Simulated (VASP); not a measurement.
A run of VASP 6.6.1 is set up as follows.

The input INCAR:

```
PREC = Accurate
ENCUT = 520
EDIFF = 1E-6
ISMEAR = -1
SIGMA = 0.05
LREAL = F
LASPH = T
NELM = 100
ALGO = Normal
ISIF = 2
LWAVE = F
LCHARG = F
ISPIN = 2
MAGMOM = 1 1 1 1 1 0 0
LORBIT = 11
LMAXMIX = 4
GGA = PE
IVDW = 12
```

Contents of KPOINTS:

```
regular mesh
0
Gamma
  12 12 1
```

The input POSCAR:

```
Ni5C2
1.0
    2.4920000000      0.0000000000      0.0000000000
   -1.2460000000      2.1581353062      0.0000000000
    0.0000000000      0.0000000000     23.4860000000
Ni C
5 2
Direct
    0.0000000000      0.0000000000      0.2767606234
    0.3333333333      0.6666666667      0.3633654092
    0.6666666667      0.3333333333      0.4499701950
    0.0000000000      0.0000000000      0.5365749808
    0.3333333333      0.6666666667      0.6231797667
    0.3333333333      0.6666666667      0.7232393766
    0.6666666667      0.3333333333      0.7232393766
```

Potentials or basis: VASP PAW PBE potentials, release 64 (Ni, C).

Command:

```bash
$ cat potpaw_PBE.64/Ni/POTCAR potpaw_PBE.64/C/POTCAR > POTCAR
$ mpirun -np 1 vasp_std > vasp.out
```

Task: What does it give for the net moment?

Result: 3.42 μB per cell.

Task: What does it give for the dispersion energy per atom?

Result: -0.318 eV.

Task: What does it give for the site moments?

Result: Ni +0.72, +0.69, +0.71, +0.64; C -0.01, +0.02 μB.

Task: What does it give for the largest force?

Result: 0.248 eV/Å.

Forces in eV/Å, atoms in the order of the input:
```
Ni   0.000  0.000  0.248
Ni   0.000  0.000 -0.010
Ni   0.000  0.000  0.028
Ni   0.000  0.000  0.012
Ni   0.000  0.000 -0.219
C    0.000  0.000 -0.124
C    0.000  0.000  0.065
```

Cost: the PBE+D3(BJ) single point behind this (7 atoms in its input) took 7.5 min (wall time) on one MPI rank of Intel Xeon Platinum 8488C (Sapphire Rapids). The host was shared with other jobs.
